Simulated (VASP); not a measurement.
A convergence study with VASP on Sn (diamond): one setting is varied, all else stays as given below, so the limit is that of these other settings. Each run relaxes cell and ions from the cell shown. The basis is that of the starting cell, so low cut-offs carry a Pulay error.

```yaml
crystal:
  lattice:
    - [0.00000, 3.24450, 3.24450]
    - [3.24450, 0.00000, 3.24450]
    - [3.24450, 3.24450, 0.00000]
  atoms:
    - { symbol: Sn, position: [0.00000, 0.00000, 0.00000] }
    - { symbol: Sn, position: [0.25000, 0.25000, 0.25000] }
```

Level of theory: PBE GGA, VASP's PBE PAW potentials (set 64) (plane waves; VASP). The tightest run used: 700 eV cut-off, 6×6×6 Γ-centred mesh, Gaussian smearing of 0.050 eV, potentials Sn_d.

```csv
setting,relaxed volume (Å³/atom),E (eV/atom),plane waves
ENCUT = 200,31.414,-3.7822,447
ENCUT = 250,36.221,-3.8244,624
ENCUT = 300,36.653,-3.8258,821
ENCUT = 350,36.467,-3.8228,1032
ENCUT = 400,36.717,-3.8283,1258
```

Question: These are the cheaper rows. Estimate the results at ENCUT = 700, and how far the last row shown lies from them.

Answer: 
```tsv
quantity	tightest run	last row shown is off by
relaxed volume (Å³/atom)	36.861	-0.144
E (eV/atom)	-3.8301	0.0017
```

Left out are rungs that failed or repeat a setting and relaxations that didn't move; long series are thinned to 24 rows.

The compound is Sn in the diamond structure, grey tin, stable below 13 °C.
